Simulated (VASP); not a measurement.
# Si3As (P6/mmm) in VASP: further runs

One crystal, Si3As, is run at these levels: PBE; tasks: single point, relaxation of cell and atoms.

All numbers are computed with VASP 6.6.1; they aren't measurements. Logs are shortened: lines on timing, memory, paths and dates and some standing lists are left out, and cuts for length are marked.

## Step 1: The cell of the first run

Symmetry: P6/mmm, No. 191, hexagonal system. The conventional cell has a = 4.617 Å, b = 4.617 Å, c = 4.890 Å, α = 90.00°, β = 90.00°, γ = 120.00°. Si (site symmetry 6/mmm) has 2 As at 2.45 Å as nearest neighbours. Si (site symmetry -6m2) has 3 Si at 2.67 Å and 3 As at 2.67 Å as nearest neighbours. Around As (site symmetry 6/mmm) lie 8 Si at 2.45 to 2.67 Å.

The cell was built by a generator and needn't be a form met in nature.

## Step 2: Single point, PBE (species swapped into the Li3N type (P6/mmm, No. 191))

File INCAR:

```
SYSTEM = Si3As
ALGO     = Normal         ! electronic algorithm
EDIFF    = 1E-7           ! SCF threshold, eV
ENCUT    = 520            ! plane-wave cutoff, eV
GGA      = PE             ! functional
ISIF     = 2              ! what is computed and relaxed
ISMEAR   = 0              ! smearing method
LASPH    = .True.         ! aspherical terms in the spheres
LCHARG   = .False.        ! write CHGCAR
LREAL    = .False.        ! projectors in reciprocal space
LWAVE    = .False.        ! write WAVECAR
NBANDS   = 16             ! bands
NELM     = 80             ! most SCF steps
PREC     = Accurate       ! precision mode
SIGMA    = 0.1            ! smearing width, eV
```

File KPOINTS:

```
k-points
0
Gamma
  12 12 10
  0 0 0
```

File POSCAR:

```
Si3As
1.0
    4.6170836057      0.0000000000      0.0000000000
   -2.3085418028      3.9985116939      0.0000000000
    0.0000000000      0.0000000000      4.8901945986
Si As
3 1
Direct
    0.0000000000      0.0000000000      0.5000000000
    0.3333333333      0.6666666667      0.0000000000
    0.6666666667      0.3333333333      0.0000000000
    0.0000000000      0.0000000000      0.0000000000
```

Potentials or basis: VASP PAW PBE potentials, release 64 (Si, As).

Launch:

```sh
> cat potpaw_PBE.64/Si/POTCAR potpaw_PBE.64/As/POTCAR > POTCAR
> mpirun -np 1 vasp_std > vasp.out
```

OUTCAR:

```text
SYSTEM = Si3As
   EDIFF = 1E-7
   ENCUT = 520
   GGA = PE
   ISIF = 2
   ISMEAR = 0
   LASPH = .True.
   LREAL = .False.
   NELM = 80
   PREC = Accurate

 ion  position               nearest neighbor table
   1  0.000  0.000  0.500-   4 2.45   4 2.45
   2  0.333  0.667  0.000-   3 2.67   4 2.67   3 2.67   4 2.67   4 2.67   3 2.67
   3  0.667  0.333  0.000-   2 2.67   4 2.67   2 2.67   4 2.67   4 2.67   2 2.67
   4  0.000  0.000  0.000-   1 2.45   1 2.45   3 2.67   2 2.67   2 2.67   3 2.67   3 2.67   2 2.67

  LATTYP: Found a hexagonal cell.
 ALAT       =     4.6170836057
 C/A-ratio  =     1.0591522736

  Lattice vectors:

 A1 = (   4.6170836057,   0.0000000000,   0.0000000000)
 A2 = (  -2.3085418028,   3.9985116939,   0.0000000000)
 A3 = (   0.0000000000,   0.0000000000,   4.8901945986)

Analysis of symmetry for initial positions (statically):
=====================================================================
 Subroutine PRICEL returns:
 Original cell was already a primitive cell.

 Routine SETGRP: Setting up the symmetry group for a
 hexagonal supercell.

 Subroutine GETGRP returns: Found 24 space group operations
 (whereof 24 operations were pure point group operations)
 out of a pool of 24 trial point group operations.

The static configuration has the point symmetry D_6h.

Analysis of symmetry for dynamics (positions and initial velocities):
=====================================================================
 Subroutine PRICEL returns:
 Original cell was already a primitive cell.

 Routine SETGRP: Setting up the symmetry group for a
 hexagonal supercell.

 Subroutine GETGRP returns: Found 24 space group operations
 (whereof 24 operations were pure point group operations)
 out of a pool of 24 trial point group operations.

The dynamic configuration has the point symmetry D_6h.

 Subroutine INISYM returns: Found 24 space group operations
 (whereof 24 operations are pure point group operations),
 and found     1 'primitive' translations

----------------------------------------------------------------------------------------

                                     Primitive cell

  volume of cell :      90.2801

  direct lattice vectors                    reciprocal lattice vectors
     4.617083606  0.000000000  0.000000000     0.216586938  0.125046527  0.000000000
    -2.308541803  3.998511694  0.000000000     0.000000000  0.250093054  0.000000000
[... 87 lines left out ...]
   ENCUT  =  520.0 eV  38.22 Ry    6.18 a.u.   8.58  8.58  9.09*2*pi/ulx,y,z
   NELM   =     80;   NELMIN=  2; NELMDL= -5     # of ELM steps
   EDIFF  = 0.1E-06   stopping-criterion for ELM
   LREAL  =      F    real-space projection
   EDIFFG = 0.1E-05   stopping-criterion for IOM
   NSW    =      0    number of steps for IOM
   IBRION =     -1    ionic relax: 0-MD 1-quasi-New 2-CG
   NFREE  =      0    steps in history (QN), initial steepest desc. (CG)
   ISIF   =      2    stress and relaxation
   ISYM   =      2    0-nonsym 1-usesym 2-fastsym
   POTIM  = 0.5000    time-step for ionic-motion
   TEBEG  =    0.0;   TEEND  =   0.0 temperature during run
   PSTRESS=    0.0 pullay stress
   NELECT =      17.0000    total number of electrons
   NUPDOWN=      -1.0000    fix difference up-down
   EMIN   =  10.00;   EMAX   =-10.00  energy-range for DOS
   EFERMI =   0.00;   METHOD = LEGACY
   ISMEAR =     0;   SIGMA  =   0.10  broadening in eV -4-tet -1-fermi 0-gaus
   EFERMI_NEDOS =   21; number of points for ismear=-14 and -15
   IALGO  =     38    algorithm
   IMIX   =      4    mixing-type and parameters
     AMIX     =   0.40;   BMIX     =  1.00
     AMIX_MAG =   1.60;   BMIX_MAG =  1.00
  volume/ion in A,a.u.               =      22.57       152.31
  Fermi-wavevector in a.u.,A,eV,Ry     =   0.938340  1.773206 11.979693  0.880483
  Thomas-Fermi vector in A             =   2.065542
   LORBIT       =      0    0 simple, 1 ext, 2 COOP (PROOUT), +10 PAW based schemes
   GGA     = PE    functional components
   LHFCALC =     F    Hartree Fock is set to
   AEXX    =    0.0000 exact exchange contribution
   IVDW    =     0    specifies the selected vdW correction
   LEPSILON=     F    determine dielectric tensor
   LRPA    =     F    only Hartree local field effects (RPA)
 non-spin polarized calculation
 Gauss-broadening in eV      SIGMA  =   0.10
  energy-cutoff  :      520.00
  volume of cell :       90.28
 maximum number of plane-waves:      2485
 NGX is ok and might be reduce to    36
   NGX = 17   NGY = 17   NGZ = 19

 number of electron      17.0000002 magnetization

 Free energy of the ion-electron system (eV)
  ---------------------------------------------------
  ext. energy  EPLUGINS =         0.00000000
  ---------------------------------------------------
  free energy    TOTEN  =       -16.53353112 eV

  energy without entropy =      -16.52277523  energy(sigma->0) =      -16.52815318

 E-fermi :   5.0457     XC(G=0):  -9.2685

 val. band max:        5.0403577749   @ k =   0.1667   0.1667   0.4000
 cond. band min:       5.0506574159   @ k =   0.2500   0.0000   0.4000
 fundamental gap:      0.0102996410
 Fermi energy:         5.0457117942

 k-point     1 :       0.0000    0.0000    0.0000
  band No.  band energies     occupation
      1      -8.9290      2.00000
      2      -1.7983      2.00000
      3      -0.7847      2.00000
      4      -0.1422      2.00000
      5       0.5957      2.00000
      6       0.5957      2.00000
[... 433 lines left out ...]
      3      -1.4430      2.00000
      4      -0.7664      2.00000
      5      -0.6631      2.00000
      6       0.8995      2.00000
[... 8 lines left out ...]
     15       9.9956      0.00000
     16      11.1153      0.00000

 [... further k-points ...]
[... 5 lines left out ...]
  --------------------------------------------------------------------------------------
  -------------------------------------------------------------------------------------
  Total        0.0742103      0.0742103      0.0924068      0.0000000      0.0000000      0.0000000
  in kB        1.3169895      1.3169895      1.6399190      0.0000000      0.0000000      0.0000000
  external PRESSURE =       1.4246327 kB  Pullay stress =       0.0000000 kB

 VOLUME and BASIS-vectors are now :
 -----------------------------------------------------------------------------
  energy-cutoff  :      520.00
  volume of cell :       90.28
      direct lattice vectors                 reciprocal lattice vectors
     4.617083606  0.000000000  0.000000000     0.216586938  0.125046527  0.000000000
    -2.308541803  3.998511694  0.000000000     0.000000000  0.250093054  0.000000000
     0.000000000  0.000000000  4.890194599     0.000000000  0.000000000  0.204490840

 POSITION                                       TOTAL-FORCE (eV/Angst)
 -----------------------------------------------------------------------------------
      0.00000      0.00000      2.44510         0.000000      0.000000      0.000000
     -0.00000      2.66567      0.00000         0.000000     -0.000000      0.000000
      2.30854      1.33284      0.00000        -0.000000      0.000000      0.000000
      0.00000      0.00000      0.00000         0.000000      0.000000      0.000000
 -----------------------------------------------------------------------------------
    total drift:                                0.000000     -0.000000      0.000000

  FREE ENERGIE OF THE ION-ELECTRON SYSTEM (eV)
  ---------------------------------------------------
  free  energy   TOTEN  =       -16.5335311245 eV

  energy  without entropy=      -16.5227752264  energy(sigma->0) =      -16.52815318
```

OSZICAR:

```text
N       E                     dE             d eps       ncg     rms          rms(c)
DAV:   1     0.336419240115E+02    0.33642E+02   -0.61644E+03  3648   0.844E+02
DAV:   2    -0.146538856095E+02   -0.48296E+02   -0.44558E+02  5000   0.126E+02
DAV:   3    -0.166921296359E+02   -0.20382E+01   -0.20112E+01  4864   0.236E+01
DAV:   4    -0.167160254383E+02   -0.23896E-01   -0.23885E-01  4648   0.316E+00
DAV:   5    -0.167164984744E+02   -0.47304E-03   -0.47301E-03  4936   0.426E-01    0.474E+00
DAV:   6    -0.165656279945E+02    0.15087E+00   -0.23833E-01  4384   0.189E+00    0.275E+00
DAV:   7    -0.165375237643E+02    0.28104E-01   -0.41427E-02  4840   0.973E-01    0.912E-01
DAV:   8    -0.165336101566E+02    0.39136E-02   -0.59889E-03  4784   0.407E-01    0.127E-01
DAV:   9    -0.165335299687E+02    0.80188E-04   -0.54225E-04  4568   0.124E-01    0.591E-02
DAV:  10    -0.165335298153E+02    0.15337E-06   -0.34248E-05  4784   0.342E-02    0.221E-02
DAV:  11    -0.165335311940E+02   -0.13787E-05   -0.61874E-06  4608   0.139E-02    0.365E-03
DAV:  12    -0.165335311245E+02    0.69534E-07   -0.24038E-07  4840   0.298E-03
   1 F= -.16533531E+02 E0= -.16528153E+02  d E =-.107559E-01
```

It took 2.6 min on 1 thread of Intel Xeon Platinum 8488C (Sapphire Rapids), shared host; peak memory 0.3 GiB.

Results:

| Quantity | Value |
| --- | --- |
| Free energy | -16.5335 eV |
| Pressure | 0.1 GPa |
| Band gap on the k mesh | none (metal or under the smearing width) |

Levels at points of the mesh, in eV from the Fermi level:
```csv
k point,band 7,band 8,band 9,band 10,band 11,band 12
"(0.00, 0.00, 0.00)",-2.98,-2.81,-2.81,0.47,1.97,1.97
"(0.50, 0.00, 0.00)",-1.14,-0.36,1.16,1.35,1.74,2.22
"(0.00, 0.00, 0.50)",-2.71,-2.71,-0.83,0.33,0.33,1.19
"(0.50, 0.00, 0.50)",-0.37,0.15,1.37,1.67,1.91,2.55
```

## Step 3: Relaxation of cell and atoms, PBE (species swapped into the Li3N type (P6/mmm, No. 191))

File INCAR:

```
PREC = Accurate
ENCUT = 600
EDIFF = 1E-6
ISMEAR = 0
SIGMA = 0.1
LREAL = F
LASPH = T
NELM = 60
ALGO = Normal
ISIF = 3
LWAVE = F
LCHARG = F
GGA = PE
IBRION = 2
NSW = 100
EDIFFG = -0.01
```

File KPOINTS:

```
Automatic mesh
0
Gamma
  12 12 10
```

File POSCAR:

```
Si3As
1.0
    4.6927470936      0.0000000000      0.0000000000
   -2.3463735468      4.0640381966      0.0000000000
    0.0000000000      0.0000000000      4.8603527851
Si As
3 1
Direct
    0.0000000000      0.0000000000      0.5000000000
    0.3333333333      0.6666666667      0.0000000000
    0.6666666667      0.3333333333      0.0000000000
    0.0000000000      0.0000000000      0.0000000000
```

Potentials or basis: VASP PAW PBE potentials, release 64 (Si, As).

Launch:

```sh
> cat potpaw_PBE.64/Si/POTCAR potpaw_PBE.64/As/POTCAR > POTCAR
> mpirun -np 1 vasp_std > vasp.out
```

Wall time 7.1 min (1 thread of Intel Xeon Platinum 8488C (Sapphire Rapids), shared host); peak memory 0.36 GiB.

It converged, with:

```yaml
Free_energy: -16.5339 eV
Relaxed_volume: 22.63 Å³/atom
Relaxed_cell: a = 4.618 Å, b = 4.618 Å, c = 4.900 Å, α = 90.00°, β = 90.00°, γ = 120.00°
Space_group_after_relaxing_to_0.05_Å: P6/mmm (No. 191)
Energy_gained_by_relaxing: 5.3 meV/atom
Ionic_steps: 6
Pressure_after_relaxing: 0.0 GPa
Band_gap_on_the_k_mesh: none (metal or under the smearing width)
```

The path:
```
step  energy change (eV)  largest force (eV/Å)  pressure (GPa)  volume (Å³)
   1              0.0000                0.0000           -1.45        92.69
   2             -0.0201                0.0000            0.24        89.90
   3             -0.0201                0.0000            0.20        89.97
   4             -0.0210                0.0000            0.12        90.24
   5             -0.0213                0.0000            0.04        90.56
   6             -0.0213                0.0000            0.05        90.51
```

Final structure:
```xyz
4
Lattice="4.6183 0.0000 0.0000 -2.3091 3.9996 0.0000 0.0000 0.0000 4.8999" Properties=species:S:1:pos:R:3 pbc="T T T"
Si    0.0000    0.0000    2.4500
Si    0.0000    2.6664    0.0000
Si    2.3091    1.3332    0.0000
As    0.0000    0.0000    0.0000
```

Levels at points of the mesh, in eV from the Fermi level:
```
           k point  band 5  band 6  band 7  band 8  band 9  band 10  band 11  band 12
(0.00, 0.00, 0.00)   -4.43   -4.43   -2.97   -2.80   -2.80     0.48     1.96     1.96
(0.50, 0.00, 0.00)   -5.15   -5.08   -1.14   -0.36    1.16     1.35     1.75     2.22
(0.00, 0.00, 0.50)   -4.17   -2.85   -2.70   -2.70   -0.83     0.34     0.34     1.18
(0.50, 0.00, 0.50)   -5.75   -3.33   -0.35    0.16    1.37     1.65     1.91     2.56
```

## Step 4: Single point, PBE (species swapped into the Li3N type (P6/mmm, No. 191))

File INCAR:

```
SYSTEM = Si3As
ALGO = Normal
EDIFF = 1E-6
ENCUT = 520
GGA = PE
ISIF = 2
ISMEAR = 0
LASPH = .TRUE.
LCHARG = .FALSE.
LREAL = .FALSE.
LWAVE = .FALSE.
NBANDS = 16
NELM = 80
PREC = Accurate
SIGMA = 0.1
```

File KPOINTS:

```
k-points
0
G
  6 6 4
  0 0 0
```

POSCAR is that of step 3.

Launch:

```sh
> cat potpaw_PBE.64/Si/POTCAR potpaw_PBE.64/As/POTCAR > POTCAR
> mpirun -np 1 vasp_std > vasp.out
```

It took 26 s on 1 thread of Intel Xeon Platinum 8488C (Sapphire Rapids), shared host; peak memory 0.2 GiB.

It converged, with:

```
Free energy            : -16.6205 eV
Pressure               : 0.3 GPa
Band gap on the k mesh : none (metal or under the smearing width)
```

Stress tensor (GPa, compression positive):
```
0.27 0.00 0.00
0.00 0.27 0.00
0.00 0.00 0.44
```

Levels at points of the mesh, in eV from the Fermi level:
```csv
k point,band 6,band 7,band 8,band 9,band 10,band 11
"(0.00, 0.00, 0.00)",-4.11,-2.97,-2.46,-2.46,0.59,2.05
"(0.50, 0.00, 0.00)",-4.89,-0.81,-0.19,1.23,1.53,1.73
"(0.00, 0.00, 0.50)",-2.83,-2.35,-2.35,-0.71,0.32,0.32
"(0.50, 0.00, 0.50)",-3.12,-0.32,0.28,1.53,1.87,1.96
```

(Part 1 of 2 ends here.)
